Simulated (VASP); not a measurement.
Calculation: r2SCAN meta-GGA, VASP's PBE PAW potentials (set 64) (plane waves; VASP).

VASP input:

### INCAR
```
! general
SYSTEM =Be
PREC   =Accurate
ENCUT  =480   ! plane-wave cut-off (eV)
LREAL  =F
LASPH  =T   ! aspherical one-centre terms

! electronic loop
EDIFF  =1E-7   ! SCF stop (eV)
NELM   =100   ! most electronic steps
ALGO   =Normal
LMIXTAU=T

! smearing
ISMEAR =1   ! Methfessel-Paxton
SIGMA  =0.1

! functional
METAGGA=R2SCAN

! ions
ISIF   =2

! output
LWAVE  =F
LCHARG =F
```

### POSCAR
```
Be
3.5612630
  0.3133468754  -0.5427326618   0.0000000000
  0.3133468754   0.5427326618   0.0000000000
  0.0000000000   0.0000000000   0.9999999036
Be
2
Cartesian
  0.3133468754   0.1809112491   0.2499999759
  0.3133468754  -0.1809112491   0.7499999277
```

**KPOINTS**
```
Automatic mesh
0
Gamma
18 18 10
0 0 0
```

POTCAR, in this order: Be (PBE.64 set). Program: vasp_std.

Output of the run:

OSZICAR:
```
       N       E                     dE             d eps       ncg     rms          rms(c)
DAV:   1    -0.409443310674E+01   -0.40944E+01   -0.18041E+03  2682   0.538E+02
DAV:   2    -0.892925030673E+01   -0.48348E+01   -0.45428E+01  4062   0.631E+01
DAV:   3    -0.895624909341E+01   -0.26999E-01   -0.26389E-01  3516   0.445E+00
DAV:   4    -0.895626557555E+01   -0.16482E-04   -0.16481E-04  3954   0.114E-01
DAV:   5    -0.895626558735E+01   -0.11803E-07   -0.11808E-07  3420   0.156E-03    0.133E+00
DAV:   6    -0.867133005797E+01    0.28494E+00   -0.94111E-02  2904   0.297E+00    0.779E-01
DAV:   7    -0.864918566249E+01    0.22144E-01   -0.15141E-02  2886   0.120E+00    0.132E-01
DAV:   8    -0.867251239119E+01   -0.23327E-01   -0.87175E-03  3084   0.920E-01    0.117E-02
DAV:   9    -0.867100475241E+01    0.15076E-02   -0.18269E-04  3576   0.146E-01    0.110E-02
DAV:  10    -0.867084901819E+01    0.15573E-03   -0.14843E-05  3198   0.402E-02    0.658E-03
DAV:  11    -0.867083623795E+01    0.12780E-04   -0.10535E-05  3264   0.247E-02    0.169E-03
DAV:  12    -0.867083928365E+01   -0.30457E-05   -0.26639E-06  3030   0.191E-02    0.155E-04
DAV:  13    -0.867084008567E+01   -0.80202E-06   -0.90966E-09  2862   0.963E-04    0.713E-05
DAV:  14    -0.867083902985E+01    0.10558E-05   -0.52109E-09  1740   0.527E-04    0.291E-05
DAV:  15    -0.867083955671E+01   -0.52686E-06   -0.12378E-09  1626   0.347E-04    0.449E-06
DAV:  16    -0.867083952404E+01    0.32673E-07   -0.27380E-11  1566   0.667E-05
   1 F= -.86708395E+01 E0= -.86707849E+01  d E =-.163959E-03
```

OUTCAR:
```
------------------------ aborting loop because EDIFF is reached ----------------------------------------
  FORCE on cell =-STRESS in cart. coord.  units (eV):
  Direction    XX          YY          ZZ          XY          YZ          ZX
  --------------------------------------------------------------------------------------
  Total        0.4662022      0.4662021      0.1674779      0.0000000      0.0000000      0.0000000
  in kB       48.6218477     48.6218393     17.4668492      0.0000000      0.0000000      0.0000000
  external PRESSURE =      38.2368454 kB  Pullay stress =       0.0000000 kB
  volume of cell :       15.36
      direct lattice vectors                 reciprocal lattice vectors
     1.115910633 -1.932813747  0.000000000     0.448064554 -0.258690213  0.000000000
     1.115910633  1.932813747  0.000000000     0.448064554  0.258690213  0.000000000
     0.000000000  0.000000000  3.561262657     0.000000000  0.000000000  0.280799283
 POSITION                                       TOTAL-FORCE (eV/Angst)
 -----------------------------------------------------------------------------------
      1.11591      0.64427      0.89032        -0.000000     -0.000000      0.000000
      1.11591     -0.64427      2.67095         0.000000      0.000000      0.000000
 -----------------------------------------------------------------------------------
    total drift:                                0.000000     -0.000003      0.000004
  FREE ENERGIE OF THE ION-ELECTRON SYSTEM (eV)
  ---------------------------------------------------
  free  energy   TOTEN  =        -8.6708395240 eV

  energy  without entropy=       -8.6706755649  energy(sigma->0) =       -8.67078487
```
(Selected blocks of OUTCAR.)

OUTCAR:
```
 val. band max:        7.4572959901   @ k =   0.2778   0.2778   0.1000

 cond. band min:       7.6066737956   @ k =   0.3333   0.2778   0.3000


 Fermi energy:         7.6043304547

 k-point     1 :       0.0000    0.0000    0.0000
  band No.  band energies     occupation
      1      -5.0415      2.00000
      2       2.3696      2.00000
      3       8.2893     -0.00000
      4      25.3773      0.00000
      5      25.3773      0.00000
      6      28.3943      0.00000

 k-point     2 :       0.0556   -0.0000    0.0000
  band No.  band energies     occupation
      1      -4.9437      2.00000
      2       2.4972      2.00000
      3       8.3221     -0.00000
      4      24.5026      0.00000
      5      24.7248      0.00000
      6      28.3936      0.00000

 k-point     3 :       0.1111   -0.0000    0.0000
  band No.  band energies     occupation
      1      -4.6503      2.00000
      2       2.8793      2.00000
      3       8.4148     -0.00000
      4      22.4129      0.00000
      5      23.4551      0.00000
      6      28.3179      0.00000

 k-point     4 :       0.1667   -0.0000    0.0000
  band No.  band energies     occupation
      1      -4.1611      2.00000
      2       3.5151      2.00000
      3       8.5428     -0.00000
      4      19.8904      0.00000
      5      22.1317      0.00000
      6      27.9336      0.00000

 k-point     5 :       0.2222   -0.0000    0.0000
  band No.  band energies     occupation
      1      -3.4764      2.00000
      2       4.4023      2.00000
      3       8.6357     -0.00000
      4      17.4252      0.00000
      5      20.9259      0.00000
      6      26.0609      0.00000

 k-point     6 :       0.2778   -0.0000    0.0000
  band No.  band energies     occupation
      1      -2.5978      2.00000
      2       5.5369      2.00000
      3       8.5111     -0.00000
      4      15.3928      0.00000
      5      19.9012      0.00000
      6      23.3940      0.00000
...
```

The compound is Be in the hcp structure. This cell was compressed by 1.5% along both in-plane directions on purpose, with c held fixed. Be is a metal: the valence and conduction band edges printed above are levels on the k-mesh, and the space between them is no real gap.
